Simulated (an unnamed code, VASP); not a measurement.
# CsSbSe3 (perovskite type (invented)): VASP beside the unnamed code, part 2 of 2

Aim: how closely do two programs agree when they are given the same cell, functional and k mesh? The cell is generated by rule, not measured, and may not be a known phase. The cell is taken from a series of runs on this material, whose earlier steps may have relaxed, scaled, displaced or heated it; both programs get it as it stands.

VASP 6.6.1 and the unnamed code.

So far: Set-up; VASP: relaxation of cell and atoms, LDA.

### 3. The unnamed code: relaxation of cell and atoms, LDA

Level of this step: the unnamed code beside VASP: Kohn-Sham DFT, plane waves, LDA (unnamed code).

The unnamed code runs on its default PAW (the set named soft_2) files.

The same cell, functional (in two slightly different forms), mesh and smearing now go to the unnamed code, which takes its cutoff from its data sets.

input.yaml reads:

```yaml
crystal:
  lattice:
    - [5.3277931178, 0.0, 0.0]
    - [0.0, 5.3277931178, 0.0]
    - [0.0, 0.0, 5.3277931178]
  atoms:
    - { symbol: Cs, position: [0.0, 0.0, 0.0] }
    - { symbol: Sb, position: [0.5, 0.5, 0.5] }
    - { symbol: Se, position: [0.5, 0.5, 0.0] }
    - { symbol: Se, position: [0.5, 0.0, 0.5] }
    - { symbol: Se, position: [0.0, 0.5, 0.5] }
kpoints:
  mp_grid: { grid: [8, 8, 8] }
hamiltonian:
  xc: lda
scf:
  occupations: { method: gaussian, width: 0.1 }
output:
  forces: true
  stress: true
  eigenvalues: true
relax:
  adjacent_minimum: "off"
  f_tol: 0.005
  max_steps: 80
  cell: { stress_tol: 0.05 }
```

The run is started by

```sh
$ dft run input.yaml --threads 4 --pin off --max-ram 9216MiB --backend cpu --events-out ev --progress --plain --runs-dir out
```

Numbers of over 12 decimals in the logs are rounded to 6 here.

Output:

```text
Engine: dft, aarch64-unknown-linux-gnu
Pseudopotentials: kind: paw
Pseudopotential: Cs, paw, valence charge 9, recommended cutoff 420 eV (normal), Cs.paw
Pseudopotential: Sb, paw, valence charge 15, recommended cutoff 420 eV (normal), Sb.paw
Pseudopotential: Se, paw, valence charge 16, recommended cutoff 420 eV (normal), Se.paw
Functional definition: SPW92
  exchange = slater_x
  correlation = pw_c
Crystal: 5 atoms, lattice volume = 151.231 Å³
Basis set: ecut = 420 eV, 2945 PW (Γ)
Bands: 44, of which v1, the nominal top of the filled ones, is band 36 counted from 1 (35 counted from 0)
Symmetry: 48 space group operations
Space group: Pm-3m (ITA 221), of the structure as read, at distance tolerance 5.3e-5 Å
k-points: 35 of 512
Non-local potential: Cs, projectors of the file, l = 0: 3, l = 1: 2, l = 2: 2, l = 3: 2
Non-local potential: Sb, projectors of the file, l = 0: 2, l = 1: 2, l = 2: 2, l = 3: 2
Non-local potential: Se, projectors of the file, l = 0: 2, l = 1: 2, l = 2: 3, l = 3: 1
PAW form: soft (Blöchl's): semilocal exchange-correlation on the pseudo side does not see the compensation charge
PAW frozen core: Cs, regenerated for the run's functional, and the local potential with it (the file was generated under x = pbe(κ = 0.804, μ = 0.219515), c = pbe(β = 0.066725))
PAW frozen core: Sb, regenerated for the run's functional, and the local potential with it (the file was generated under x = pbe(κ = 0.804, μ = 0.219515), c = pbe(β = 0.066725))
PAW frozen core: Se, regenerated for the run's functional, and the local potential with it (the file was generated under x = pbe(κ = 0.804, μ = 0.219515), c = pbe(β = 0.066725))
PAW one-centre angular grid: Cs, 194 points (default); XC on 64 Gauss nodes
PAW one-centre angular grid: Sb, 590 points (default); XC on 64 Gauss nodes
PAW one-centre angular grid: Se, 590 points (default); XC on 64 Gauss nodes
Initial density: superposition of atomic densities (neutral atoms: chi_scale 0, normalization atom), corrected by the library's trained network
Initial wavefunctions: pseudopotential atomic-orbital guess
Functional: x = slater, c = lda
SCF iter   1: F=—  HF=-27992.096101 eV  |F-HF|=—  |Δ(HF+E_count)|=         —  Δρ=6.27e-3  dr2=5.14e-2  ethr=1.77e-3  ⟨swp⟩=7.6  Hψ=6671  notcnv=0  defer=23
preconditioner: auto → LDOS  [metal: Δε(μ)=0.016 eV  Ē_g=10.109 eV  σ=0.100 eV  W_gap=0.09  n_scr=32 (ndim 8)  ℏωp=16.5 eV  f_vac=0.039  D(μ)=4.20/eV (n_scr^D=26)  β→1.0]
SCF iter   2: F=—  HF=-27992.082415 eV  |F-HF|=—  |Δ(HF+E_count)|=   1.37e-2  Δρ=1.32e-3  dr2=2.38e-3  ethr=7.14e-5  ⟨swp⟩=2.0  Hψ=2637  notcnv=0  defer=34
SCF iter   3: F=—  HF=-27992.081183 eV  |F-HF|=—  |Δ(HF+E_count)|=   1.23e-3  Δρ=6.31e-4  dr2=5.48e-4  ethr=3.30e-6  ⟨swp⟩=2.0  Hψ=2721  notcnv=0  defer=34
SCF iter   4: F=—  HF=-27992.080781 eV  |F-HF|=—  |Δ(HF+E_count)|=   4.02e-4  Δρ=2.81e-4  dr2=8.60e-5  ethr=7.61e-7  ⟨swp⟩=2.0  Hψ=2722  notcnv=0  defer=34
SCF iter   5: F=—  HF=-27992.080734 eV  |F-HF|=—  |Δ(HF+E_count)|=   4.72e-5  Δρ=5.28e-5  dr2=4.74e-6  ethr=1.19e-7  ⟨swp⟩=2.0  Hψ=2141  notcnv=0  defer=34
SCF iter   6: F=—  HF=-27992.080729 eV  |F-HF|=—  |Δ(HF+E_count)|=   5.08e-6  Δρ=9.33e-6  dr2=1.07e-7  ethr=6.58e-9  ⟨swp⟩=2.0  Hψ=2722  notcnv=0  defer=34
SCF iter   7: F=-27992.080729 eV  HF=-27992.080729 eV  |F-HF|=3.42e-10  |Δ(HF+E_count)|=   3.39e-8  Δρ=1.85e-6  dr2=3.49e-9  ethr=1.39e-10  ⟨swp⟩=11.1  Hψ=7137  notcnv=0
SCF 1 converged in 7 iterations: F = -27992.080729 eV  dr2 = 3.49e-9
  greatest PAW one-centre occupation: 1.000 electrons in one spin orbital (limit 2), on the Se atom at site 4 (counted from 0), in its partial waves of l = 2
relax step   1: F+E_penalty+E_count = -27992.08072869 eV  Δ(F+E_penalty+E_count) = +0.000e0 eV  max|allowed force component| = 7.468e-29 eV/Å  Δτ_max = 0.0000 Å  P = -0.052 GPa  Ω = 151.231 Å³  (7 SCF iters, dr2 threshold 1.00e-7 eV, accepted)
[...]
relax step   2: F+E_penalty+E_count = -27992.08078789 eV  Δ(F+E_penalty+E_count) = -5.920e-5 eV  max|allowed force component| = 6.850e-30 eV/Å  Δτ_max = 0.0000 Å  P = +0.003 GPa  Ω = 151.042 Å³  energy of the carried Pulay correction = +3.026e-5 eV  (4 SCF iters, dr2 threshold 6.67e-9 eV, accepted)
[...]
relax step   3: F+E_penalty+E_count = -27992.08076136 eV  Δ(F+E_penalty+E_count) = +2.654e-5 eV  max|allowed force component| = 1.735e-29 eV/Å  Δτ_max = 0.0000 Å  P = +0.003 GPa  Ω = 151.042 Å³  stress off target by 2.73e-3 GPa  SCF on the basis re-selected at this cell (its energy is not comparable with the rows above)  (3 SCF iters)
basis re-selected at this cell: Δ(F+E_penalty+E_count) = +2.654e-5 eV, ΔP = +0.000 GPa vs the last step (what re-selecting the basis moved, of the pressure what is left beyond the Pulay correction that the steps carried, after the strain that the cell walked since its last selection, with what the two solves' SCF thresholds leave and, on support functions, any second-order correction that the steps lacked; it is no m [...]
SCF converged after 3 iterations
Free energy (F): -27992.080761 eV
Harris-Foulkes:  -27992.080761 eV  (|F-HF|=3.64e-12)
Internal energy: -27992.060940 eV  (E = F + TS)
E sigma→0 (E₀):  -27992.070851 eV
Entropy (-TS):   -0.019821 eV (-3.964 meV/atom)
Fermi energy:    6.569318 eV
--- Per-component energies (eV) ---
  E_band       = -1431.447721
  E_kinetic    = 709.830570
  E_local      = -10464.859952  (includes V_loc(G=0)·N_el)
  E_nonlocal   = -1367.140473
  E_hartree    = 5045.338384
  E_xc         = -622.269037
  E_vxc        = -520.447572  (∫ρ·V_xc dr)
  E_paw        = -14811.189674  (= ΣΔE_a)
  E_vpaw       = 120.494631  (= ΣTr[D̂ρ^β])
  E_aug_tail   = -0.001856  (compensation charges beyond the density's cutoff)
  E_ewald      = -6489.250367
  E_core_change = 7.481467  (= ΣΔE_core)
  E_smearing   = -0.019821  (= −TS)
  E_closure    = -0.000000  (closes the sum)
  Σ components = -27992.080761   (vs F -27992.080761, Δ=0.00e0)
--- Forces (eV/Å), atoms counted from 1 ---
  atom   1  Cs    -0.00000000    -0.00000000     0.00000000
  atom   2  Sb    -0.00000000    -0.00000000     0.00000000
  atom   3  Se    -0.00000000     0.00000000     0.00000000
  atom   4  Se    -0.00000000     0.00000000    -0.00000000
  atom   5  Se    -0.00000000     0.00000000     0.00000000
  max |Σ_I F_I| component: 1.84e-29 eV/Å
--- Stress (GPa, compression-positive) ---
        0.002731       0.000000       0.000000
       -0.000000       0.002731      -0.000000
        0.000000      -0.000000       0.002731
  P = ⅓ Tr σ = 0.0027 GPa (0.027 kbar)
--- Band table (eV; the first three rows and the last of 35) ---
  k-point 0: bands = [... 32 lower, 5.9270, 5.9270, 6.2945, 6.2945, 6.2945, 10.8692, 10.9164, 10.9164, ... 4 higher]
  k-point 1: bands = [... 32 lower, 5.8594, 5.8594, 6.1812, 6.2297, 6.2297, 11.0701, 11.1556, 11.1571, ... 4 higher]
  k-point 2: bands = [... 32 lower, 5.7051, 5.7051, 6.0079, 6.0862, 6.0862, 11.3250, 11.4856, 11.6554, ... 4 higher]
  k-point 34: bands = [... 32 lower, 5.4480, 7.0648, 7.0648, 7.0648, 7.3385, 7.3385, 7.3385, 9.3275, ... 4 higher]
--- Relaxed structure (2 steps of the walk, 2 accepted, 1 SCFs on fresh bases) ---
  F+E_penalty+E_count = -27992.08076136 eV   max|allowed force component| = 1.735e-29 eV/Å   (the final SCF, on the basis selected at the relaxed cell)
  cell:  # Å, volume = 151.0423 Å³
    - [5.325571, 0.0, 0]
    - [0.0, 5.325571, 0.0]
    - [0, 0.0, 5.325571]
  atoms:
    - { symbol: Cs, position: [0, 0, 0] }
    - { symbol: Sb, position: [0.5, 0.5, 0.5] }
    - { symbol: Se, position: [0.5, 0.5, 0] }
    - { symbol: Se, position: [0.5, 0, 0.5] }
    - { symbol: Se, position: [0, 0.5, 0.5] }
```

Wall time 10 s (4 threads of Arm Neoverse V2, shared host); peak memory 0.6 GiB.

### 4. Comparison

Known differences besides the potentials themselves: the two LDA forms differ slightly; the data sets hold 72 valence electrons in the unnamed code (on its default PAW (the set named soft_2) files) and 32 in VASP; the cutoff is 420 eV in the unnamed code and 600 eV in VASP; VASP's log shows a relativistic correction to its local exchange, the unnamed code's none; the unnamed code adds a Pulay correction to the stress that steers its cell, VASP none. Total energies have different zeros and are not compared.

The two programs side by side:

```tsv
quantity	unnamed code	VASP	difference
volume (Å³)	151.04	151.64	-0.39 %
edge a after relaxation, in the typed setting (Å)	5.326	5.333	-0.13 %
```

### 5. What came out

```yaml
difference_in_volume_relaxation_of_cell_and_atoms_lda: -0.39 %
```

What this shows: The difference in volume is -0.39 % (relaxation of cell and atoms, LDA), within the 1.2 % picked in this series as the mark of a large difference, as far as the stopping tolerances let one tell. The data sets hold unlike numbers of valence electrons (72 in the unnamed code and 32 in VASP), so part of the differences may come from the potentials. Such differences can come from data sets, numerical settings and the points named under the comparisons, not from the functional's error against experiment.

[Lines on the potential files, build, host, timing and source positions are cut from VASP's logs without a mark.]

[Logs are printed without paths, hosts, clocks, repeated set-up lines and the standing remarks that a program may print on its own settings, such as how far it seeks lower states.]

[Hosts, paths, dates, database ids (printed as entryN), source tags and the programs' standing remarks are cut or masked in the printed files.]

[VASP runs that did not converge can be left out without a line of their own.]
